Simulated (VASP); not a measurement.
# KF (I4/mmm) in VASP: single point with PBEsol

Aim: the single point of KF with PBEsol.

All numbers are computed with VASP 6.6.1; they aren't measurements. Logs are shortened: lines on timing, memory, paths and dates and some standing lists are left out, and cuts for length are marked.

## Step 1: The cell of the first run

It takes space group I4/mmm (No. 139, tetragonal). Conventional cell: a = 3.698 Å, b = 3.698 Å, c = 5.342 Å, α = 90.00°, β = 90.00°, γ = 90.00°. Within 3.4 Å of F (site symmetry 4/mmm) lie 6 K at 2.61 to 2.67 Å. K (site symmetry 4/mmm) has 6 F at 2.61 to 2.67 Å within 3.4 Å.

## Step 2: Single point, PBEsol

File INCAR:

```
PREC = Accurate
ENCUT = 520
EDIFF = 1E-6
ISMEAR = 0
SIGMA = 0.01
LREAL = F
LASPH = T
NELM = 80
ALGO = Normal
ISIF = 2
LWAVE = F
LCHARG = F
GGA = PS
NBANDS = 24
```

File KPOINTS:

```
Automatic mesh
0
Gamma
  8 8 6
```

File POSCAR:

```
KF
1.0
    3.6980000000      0.0000000000      0.0000000000
    0.0000000000      3.6980000000      0.0000000000
    0.0000000000      0.0000000000      5.3415950482
F K
2 2
Direct
    0.0000000000      0.0000000000      0.0000000000
    0.5000000000      0.5000000000      0.5000000000
    0.5000000000      0.5000000000      0.0000000000
    0.0000000000      0.0000000000      0.5000000000
```

Potentials or basis: VASP PAW PBE potentials, release 64 (F, K_sv).

On the command line:

```bash
$ cat potpaw_PBE.64/F/POTCAR potpaw_PBE.64/K_sv/POTCAR > POTCAR
$ mpirun -np 1 vasp_std > vasp.out
```

OUTCAR:

```text
PREC = Accurate
   ENCUT = 520
   EDIFF = 1E-6
   ISMEAR = 0
   LREAL = F
   LASPH = T
   NELM = 80
   ISIF = 2
   GGA = PS

 ion  position               nearest neighbor table
   1  0.000  0.000  0.000-   3 2.61   3 2.61   3 2.61   3 2.61   4 2.67   4 2.67
   2  0.500  0.500  0.500-   4 2.61   4 2.61   4 2.61   4 2.61   3 2.67   3 2.67
   3  0.500  0.500  0.000-   1 2.61   1 2.61   1 2.61   1 2.61   2 2.67   2 2.67   4 3.74   4 3.74
                             4 3.74   4 3.74   4 3.74   4 3.74   4 3.74   4 3.74
   4  0.000  0.000  0.500-   2 2.61   2 2.61   2 2.61   2 2.61   1 2.67   1 2.67   3 3.74   3 3.74
                             3 3.74   3 3.74   3 3.74   3 3.74   3 3.74   3 3.74

  LATTYP: Found a simple tetragonal cell.
 ALAT       =     3.6980000000
 C/A-ratio  =     1.4444551239

  Lattice vectors:

 A1 = (   3.6980000000,   0.0000000000,   0.0000000000)
 A2 = (   0.0000000000,   3.6980000000,   0.0000000000)
 A3 = (   0.0000000000,   0.0000000000,   5.3415950482)

Analysis of symmetry for initial positions (statically):
=====================================================================
 Subroutine PRICEL returns following result:

  LATTYP: Found a body centered tetragonal cell.
 ALAT       =     3.6980000000
 C/A-ratio  =     1.4444551239

  Lattice vectors:

 A1 = (   1.8490000000,  -1.8490000000,  -2.6707975241)
 A2 = (  -1.8490000000,   1.8490000000,  -2.6707975241)
 A3 = (   1.8490000000,   1.8490000000,   2.6707975241)

   2 primitive cells build up your supercell.

 Routine SETGRP: Setting up the symmetry group for a
 simple tetragonal supercell.

 Subroutine GETGRP returns: Found 16 space group operations
 (whereof 16 operations were pure point group operations)
 out of a pool of 16 trial point group operations.

The static configuration has the point symmetry D_4h.

Analysis of symmetry for dynamics (positions and initial velocities):
=====================================================================
 Subroutine PRICEL returns following result:

  LATTYP: Found a body centered tetragonal cell.
 ALAT       =     3.6980000000
 C/A-ratio  =     1.4444551239

  Lattice vectors:

 A1 = (   1.8490000000,  -1.8490000000,  -2.6707975241)
 A2 = (  -1.8490000000,   1.8490000000,  -2.6707975241)
 A3 = (   1.8490000000,   1.8490000000,   2.6707975241)

   2 primitive cells build up your supercell.

[... 99 lines left out ...]
   ISTART =      0    job   : 0-new  1-cont  2-samecut
   ICHARG =      2    charge: 1-file 2-atom 10-const
   ISPIN  =      1    spin polarized calculation?
   LNONCOLLINEAR =      F non collinear calculations
   LSORBIT =      F    spin-orbit coupling
   LASPH  =      T    aspherical Exc in radial PAW
   ENCUT  =  520.0 eV  38.22 Ry    6.18 a.u.   6.88  6.88  9.93*2*pi/ulx,y,z
   NELM   =     80;   NELMIN=  2; NELMDL= -5     # of ELM steps
   EDIFF  = 0.1E-05   stopping-criterion for ELM
   LREAL  =      F    real-space projection
   EDIFFG = 0.1E-04   stopping-criterion for IOM
   NSW    =      0    number of steps for IOM
   IBRION =     -1    ionic relax: 0-MD 1-quasi-New 2-CG
   NFREE  =      0    steps in history (QN), initial steepest desc. (CG)
   ISIF   =      2    stress and relaxation
   ISYM   =      2    0-nonsym 1-usesym 2-fastsym
   POTIM  = 0.5000    time-step for ionic-motion
   TEBEG  =    0.0;   TEEND  =   0.0 temperature during run
   PSTRESS=    0.0 pullay stress
   NELECT =      32.0000    total number of electrons
   NUPDOWN=      -1.0000    fix difference up-down
   EMIN   =  10.00;   EMAX   =-10.00  energy-range for DOS
   EFERMI =   0.00;   METHOD = LEGACY
   ISMEAR =     0;   SIGMA  =   0.01  broadening in eV -4-tet -1-fermi 0-gaus
   EFERMI_NEDOS =   21; number of points for ismear=-14 and -15
   IALGO  =     38    algorithm
   IMIX   =      4    mixing-type and parameters
     AMIX     =   0.40;   BMIX     =  1.00
     AMIX_MAG =   1.60;   BMIX_MAG =  1.00
  volume/ion in A,a.u.               =      18.26       123.24
  Fermi-wavevector in a.u.,A,eV,Ry     =   1.243340  2.349572 21.033169  1.545894
  Thomas-Fermi vector in A             =   2.377655
   LORBIT       =      0    0 simple, 1 ext, 2 COOP (PROOUT), +10 PAW based schemes
   GGA     = PS    functional components
   LHFCALC =     F    Hartree Fock is set to
   AEXX    =    0.0000 exact exchange contribution
   IVDW    =     0    specifies the selected vdW correction
   LEPSILON=     F    determine dielectric tensor
   LRPA    =     F    only Hartree local field effects (RPA)
 non-spin polarized calculation
 Gauss-broadening in eV      SIGMA  =   0.01
  energy-cutoff  :      520.00
  volume of cell :       73.05
 maximum number of plane-waves:      1992
 NGX is ok and might be reduce to    28
   NGX = 13   NGY = 13   NGZ = 19

 number of electron      31.9999971 magnetization

 Free energy of the ion-electron system (eV)
  ---------------------------------------------------
  ext. energy  EPLUGINS =         0.00000000
  ---------------------------------------------------
  free energy    TOTEN  =       -17.02877131 eV

  energy without entropy =      -17.02877131  energy(sigma->0) =      -17.02877131

 E-fermi :  -2.6521     XC(G=0):  -8.8203

 val. band max:       -2.7782882692   @ k =   0.0000   0.0000   0.0000
 cond. band min:       3.4569170104   @ k =   0.0000   0.0000   0.0000
 fundamental gap:      6.2352052796
 Fermi energy:        -2.6521118266

 k-point     1 :       0.0000    0.0000    0.0000
  band No.  band energies     occupation
      1     -28.6370      2.00000
      2     -28.4971      2.00000
      3     -21.3701      2.00000
      4     -21.3428      2.00000
      5     -12.5736      2.00000
      6     -12.1469      2.00000
[... 637 lines left out ...]
     23       9.9380      0.00000
     24       9.9380      0.00000

 [... further k-points ...]
[... 5 lines left out ...]
  --------------------------------------------------------------------------------------
  -------------------------------------------------------------------------------------
  Total        0.6100961      0.6100961      0.0032453      0.0000000      0.0000000      0.0000000
  in kB       13.3814773     13.3814773      0.0711794      0.0000000      0.0000000      0.0000000
  external PRESSURE =       8.9447113 kB  Pullay stress =       0.0000000 kB

 VOLUME and BASIS-vectors are now :
 -----------------------------------------------------------------------------
  energy-cutoff  :      520.00
  volume of cell :       73.05
      direct lattice vectors                 reciprocal lattice vectors
     3.698000000  0.000000000  0.000000000     0.270416441  0.000000000  0.000000000
     0.000000000  3.698000000  0.000000000     0.000000000  0.270416441  0.000000000
     0.000000000  0.000000000  5.341595048     0.000000000  0.000000000  0.187209998

 POSITION                                       TOTAL-FORCE (eV/Angst)
 -----------------------------------------------------------------------------------
      0.00000      0.00000      0.00000         0.000000     -0.000000      0.000000
      1.84900      1.84900      2.67080        -0.000000      0.000000      0.000000
      1.84900      1.84900      0.00000         0.000000      0.000000     -0.000000
      0.00000      0.00000      2.67080         0.000000     -0.000000     -0.000000
 -----------------------------------------------------------------------------------
    total drift:                                0.000000      0.000000      0.000000

  FREE ENERGIE OF THE ION-ELECTRON SYSTEM (eV)
  ---------------------------------------------------
  free  energy   TOTEN  =       -17.0287713071 eV

  energy  without entropy=      -17.0287713071  energy(sigma->0) =      -17.02877131
```

OSZICAR:

```text
N       E                     dE             d eps       ncg     rms          rms(c)
DAV:   1     0.241625271957E+03    0.24163E+03   -0.15772E+04  2888   0.126E+03
DAV:   2    -0.552092999180E+01   -0.24715E+03   -0.23438E+03  3760   0.361E+02
DAV:   3    -0.186945468615E+02   -0.13174E+02   -0.13108E+02  4528   0.702E+01
DAV:   4    -0.192582297897E+02   -0.56368E+00   -0.56346E+00  4104   0.999E+00
DAV:   5    -0.192620802588E+02   -0.38505E-02   -0.38504E-02  4064   0.995E-01    0.845E+00
DAV:   6    -0.170795110264E+02    0.21826E+01   -0.73462E+00  3112   0.180E+01    0.603E+00
DAV:   7    -0.170388744567E+02    0.40637E-01   -0.40322E-01  4176   0.340E+00    0.373E+00
DAV:   8    -0.170258769988E+02    0.12997E-01   -0.12618E-01  3144   0.291E+00    0.428E-01
DAV:   9    -0.170276903022E+02   -0.18133E-02   -0.24294E-02  3776   0.916E-01    0.165E-01
DAV:  10    -0.170284874562E+02   -0.79715E-03   -0.33199E-03  3760   0.397E-01    0.123E-01
DAV:  11    -0.170285643865E+02   -0.76930E-04   -0.32831E-04  3888   0.133E-01    0.621E-02
DAV:  12    -0.170287679186E+02   -0.20353E-03   -0.29908E-04  3192   0.123E-01    0.128E-02
DAV:  13    -0.170287712539E+02   -0.33353E-05   -0.93020E-06  3880   0.218E-02    0.685E-03
DAV:  14    -0.170287713071E+02   -0.53194E-07   -0.66387E-06  3240   0.162E-02
   1 F= -.17028771E+02 E0= -.17028771E+02  d E =-.211980E-73
```

stdout:

```text
POSCAR found type information on POSCAR F K
 POSCAR found :  2 types and       4 ions
 scaLAPACK will be used
 -----------------------------------------------------------------------------
|                                                                             |
|                                                                             |
|     You enforced a specific xc type in the INCAR file but a different       |
|     I HOPE YOU KNOW WHAT YOU ARE DOING!                                     |
|                                                                             |
 -----------------------------------------------------------------------------

 LDA part: xc-table for (Slater+PW92), standard interpolation
 POSCAR, INCAR and KPOINTS ok, starting setup
 FFT: planning ... GRIDC
 FFT: planning ... GRID_SOFT
 FFT: planning ... GRID
 WAVECAR not read
 entering main loop
```

Wall time 52 s (1 thread of Intel Xeon Platinum 8488C (Sapphire Rapids), shared host); peak memory 0.22 GiB.

What came out:

```yaml
Free_energy: -17.0288 eV
Pressure: 0.9 GPa
Band_gap_on_the_k_mesh: 6.24 eV
```

Levels at points of the mesh, in eV from the valence-band top:
```
           k point  band 13  band 14  band 15  band 16  band 17  band 18  band 19  band 20
(0.00, 0.00, 0.00)    -0.04    -0.04     0.00     0.00     6.24     8.16    10.46    10.65
(0.50, 0.00, 0.00)    -0.39    -0.39    -0.17    -0.17     9.25     9.25     9.85     9.85
(0.50, 0.50, 0.00)    -0.09    -0.09    -0.04    -0.04     8.09     8.09    10.47    10.47
(0.00, 0.00, 0.50)    -0.04    -0.04    -0.04    -0.04     8.11     8.11     9.13     9.13
(0.50, 0.00, 0.50)    -0.41    -0.41    -0.40    -0.40     9.13     9.13    10.76    10.76
(0.50, 0.50, 0.50)    -0.14    -0.14    -0.14    -0.14     9.72     9.72     9.72     9.72
```

Caveat: the PAW data sets were made with another functional, which shifts forces and pressure a little.
